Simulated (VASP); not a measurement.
All values below come from PBE GGA, VASP's PBE PAW potentials (set 64) (plane waves; VASP).

VASP ran on this input.

INCAR:
```
SIGMA  =  0.1   # width (eV)
NELM  =  100   # most electronic steps
IBRION  =  2
ISMEAR  =  1   # Methfessel-Paxton
EDIFFG  =  -0.01
LREAL  =  .False.   # projection in real space or not
LASPH  =  .True.
LMAXMIX  =  6
ALGO  =  Normal
EDIFF  =  1E-6   # SCF stop (eV)
SYSTEM  =  HgSe
GGA  =  PE
LWAVE  =  .False.
PREC  =  Accurate
LCHARG  =  .False.
ISIF  =  3
ENCUT  =  480   # plane-wave cut-off (eV)
NSW  =  60
```

POSCAR:
```
HgSe
1
   -0.0000000000     3.1352233809     3.1352233809
    3.1352233809     0.0000000000     3.1352233809
    3.1352233809     3.1352233809     0.0000000000
Hg Se
1 1
Direct
  0.0000000000   0.0000000000   0.0000000000
  0.7500000000   0.7500000000   0.7500000000
```

### KPOINTS
```
K-points
0
G
 9 9 9
0 0 0
```

POTCAR, in this order: Hg Se (PBE.64 set). Program: vasp_std.

Unless said otherwise, spin-orbit coupling is left out, though it shifts the bands of the heavy elements here.

Estimate the energy per atom (σ→0), band gap (on the k-mesh).

```
Quantity                                                    Result
------------------------  ----------------------------------------
energy per atom (σ→0)                       -197.3 kJ/mol of atoms
band gap (on the k-mesh)  none (metal, semimetal or under 0.01 eV)
```

### OSZICAR
```
...
DAV:   7    -0.408954228360E+01    0.80786E-02   -0.11800E-01   955   0.280E+00    0.252E+00
DAV:   8    -0.408889527613E+01    0.64701E-03   -0.13664E-02   985   0.165E+00    0.194E-01
DAV:   9    -0.408874890415E+01    0.14637E-03   -0.20234E-03  1055   0.688E-01    0.705E-02
DAV:  10    -0.408875361958E+01   -0.47154E-05   -0.19344E-04   945   0.198E-01    0.330E-02
DAV:  11    -0.408877126300E+01   -0.17643E-04   -0.55763E-05   940   0.854E-02    0.135E-02
DAV:  12    -0.408876874355E+01    0.25194E-05   -0.12143E-05  1006   0.517E-02    0.525E-03
DAV:  13    -0.408876904342E+01   -0.29987E-06   -0.18096E-06   840   0.923E-03
   1 F= -.40887690E+01 E0= -.40888631E+01  d E =-.408877E+01
```

The compound is HgSe in the zinc blende structure. It was relaxed first, which changed the volume by +10 %. The start is the result of an earlier pass.
